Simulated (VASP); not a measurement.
```xyz
12
Lattice="4.3550 0.0000 0.0000 0.0000 3.0795 0.0000 0.0000 0.0000 24.2214" Properties=species:S:1:pos:R:3 pbc="T T T"
Si     0.0000     0.0000    15.9600
Si     2.1775     1.5397    14.4203
Si     0.0000     0.0000    12.8806
Si     2.1775     1.5397    11.3408
Si     0.0000     0.0000     9.8011
Si     2.1775     1.5397     8.2613
C      1.0888     0.0000    14.4203
C      3.2663     1.5397    15.9600
C      1.0888     0.0000    11.3408
C      3.2663     1.5397    12.8806
C      1.0888     0.0000     8.2613
C      3.2663     1.5397     9.8011
```

These are r2SCAN meta-GGA, VASP's PBE PAW potentials (set 64) (plane waves; VASP) values and carry that method's errors. Numerical set-up: PREC = Normal, EDIFF = 1E-5, 450 eV cut-off, 5×7×1 Γ-centred mesh, Gaussian smearing of 0.050 eV, potentials Si C.

The cell is held fixed; only the ions move.

### Question
The ions are relaxed. Which structure does the run end with?

### Answer

```xyz
12
Lattice="4.3550 0.0000 0.0000 0.0000 3.0795 0.0000 0.0000 0.0000 24.2214" Properties=species:S:1:pos:R:3 pbc="T T T"
Si     4.1712     0.0000    15.7157
Si     2.2046     1.5397    14.4780
Si     0.0220     0.0000    12.8645
Si     2.1995     1.5397    11.3568
Si     0.0271     0.0000     9.7434
Si     1.9937     1.5397     8.5056
C      1.1424     0.0000    14.4374
C      3.3269     1.5397    15.9465
C      1.1092     0.0000    11.3363
C      3.2868     1.5397    12.8851
C      1.1494     0.0000     8.2749
C      3.3199     1.5397     9.7840
```

### Question
How much energy does the relaxation gain?

### Answer
The energy (σ→0) changes by -120.4 meV/atom, in 18 ionic steps.

```json
[
 {"step": "1", "E(σ→0) (eV)": "-109.1944", "max force (eV/Å)": "3.706", "pressure (GPa)": "-2.57", "volume (Å³)": "324.84"},
 {"step": "2", "E(σ→0) (eV)": "-110.3285", "max force (eV/Å)": "1.719", "pressure (GPa)": "-0.82", "volume (Å³)": "324.84"},
 {"step": "3", "E(σ→0) (eV)": "-110.3293", "max force (eV/Å)": "1.734", "pressure (GPa)": "-0.77", "volume (Å³)": "324.84"},
 {"step": "4", "E(σ→0) (eV)": "-110.5825", "max force (eV/Å)": "0.652", "pressure (GPa)": "-0.22", "volume (Å³)": "324.84"},
 {"step": "5", "E(σ→0) (eV)": "-110.5826", "max force (eV/Å)": "0.616", "pressure (GPa)": "-0.24", "volume (Å³)": "324.84"},
 {"step": "6", "E(σ→0) (eV)": "-110.6136", "max force (eV/Å)": "0.330", "pressure (GPa)": "-0.16", "volume (Å³)": "324.84"},
 {"step": "7", "E(σ→0) (eV)": "-110.6144", "max force (eV/Å)": "0.257", "pressure (GPa)": "-0.17", "volume (Å³)": "324.84"},
 {"step": "8", "E(σ→0) (eV)": "-110.6262", "max force (eV/Å)": "0.132", "pressure (GPa)": "-0.06", "volume (Å³)": "324.84"},
 {"step": "9", "E(σ→0) (eV)": "-110.6288", "max force (eV/Å)": "0.294", "pressure (GPa)": "0.01", "volume (Å³)": "324.84"},
 {"step": "10", "E(σ→0) (eV)": "-110.6347", "max force (eV/Å)": "0.116", "pressure (GPa)": "0.20", "volume (Å³)": "324.84"},
 {"step": "11", "E(σ→0) (eV)": "-110.6348", "max force (eV/Å)": "0.102", "pressure (GPa)": "0.18", "volume (Å³)": "324.84"},
 {"step": "12", "E(σ→0) (eV)": "-110.6373", "max force (eV/Å)": "0.075", "pressure (GPa)": "0.27", "volume (Å³)": "324.84"},
 {"step": "13", "E(σ→0) (eV)": "-110.6375", "max force (eV/Å)": "0.082", "pressure (GPa)": "0.29", "volume (Å³)": "324.84"},
 {"step": "14", "E(σ→0) (eV)": "-110.6385", "max force (eV/Å)": "0.043", "pressure (GPa)": "0.39", "volume (Å³)": "324.84"},
 {"step": "15", "E(σ→0) (eV)": "-110.6386", "max force (eV/Å)": "0.053", "pressure (GPa)": "0.40", "volume (Å³)": "324.84"},
 {"step": "16", "E(σ→0) (eV)": "-110.6389", "max force (eV/Å)": "0.032", "pressure (GPa)": "0.44", "volume (Å³)": "324.84"},
 {"step": "17", "E(σ→0) (eV)": "-110.6390", "max force (eV/Å)": "0.031", "pressure (GPa)": "0.43", "volume (Å³)": "324.84"},
 {"step": "18", "E(σ→0) (eV)": "-110.6392", "max force (eV/Å)": "0.017", "pressure (GPa)": "0.46", "volume (Å³)": "324.84"}
]
```

The cell is a thin slab with vacuum, built from SiC (zinc blende): (110) face. The pressures are averaged over the whole cell, vacuum included, and carry Pulay stress from the finite cut-off, so small values and their sign mean little.
